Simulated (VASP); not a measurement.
PbSe (rock salt) is relaxed at rising pressure, each step from the one before. Symmetry mostly holds the structure type, and other phases were not tried. The mesh and the smearing change along the series, which can leave a small step in it.

Given:

PbSe is taken in the cubic space group Fm-3m (No. 225), the rock salt structure, Pearson symbol cF8. Conventional cell: a = b = c = 6.043 Å, α = β = γ = 90.00°. Pb on 4a is coordinated by 6 Se at 3.021 Å (octahedral). Se on 4b sees 6 Pb at 3.021 Å (octahedral). (Neighbours: up to the widest gap in distance over summed covalent radii, below 1.35, at either atom; cation-cation and far metal-metal contacts left out.)
(The calculation used a cell of 2 atoms; values per cell refer to that cell.)

Method: LDA (Ceperley-Alder, Perdew-Zunger), VASP's LDA PAW potentials (set 64) (plane waves; VASP). Settings: 500 eV cut-off, Γ-centred meshes as listed, first-order Methfessel-Paxton smearing of 0.10 eV at 0 GPa and Gaussian smearing of 0.05 eV at all higher pressures, potentials Pb_d Se.

```
P (GPa)  V (Å³/atom)  H − H(0) (eV/atom)  space group    k-mesh
-------  -----------  ------------------  -----------  --------
0              27.58               0.000        Fm-3m  11×11×11
5              25.62               0.828        Fm-3m     8×8×8
10             24.24               1.605        Fm-3m     8×8×8
20             22.27               3.053        Fm-3m     8×8×8
30             20.89               4.398        Fm-3m     8×8×8
45             19.33               6.278        Fm-3m     9×9×9
```

Pressures at which the relaxation failed are left out.
